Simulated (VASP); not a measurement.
Energy against volume of TaC (rock salt). Calculation: RPBE GGA, VASP's PBE PAW potentials (set 64) (plane waves; VASP). Run with 520 eV cut-off, 14×14×14 Γ-centred mesh, first-order Methfessel-Paxton smearing of 0.10 eV, potentials Ta_pv C.

```tsv
V (Å³/atom)	E (eV/atom)
10.690	-10.56095
11.031	-10.59521
11.372	-10.60606
11.713	-10.59689
```

Problem. Fit these four points and predict the energy of the run at 12.054 Å³/atom.

Solution. A cubic in V^(−2/3), the third-order Birch-Murnaghan form, passes through the four points with V0 = 11.38 Å³/atom and B0 = 312 GPa, and gives -10.5705 eV/atom there. The run gave -10.5706 eV/atom, -0.1 meV/atom from the fit; all five points give B0 = 312 GPa.

The compound is TaC in the rock salt structure. It was relaxed first.
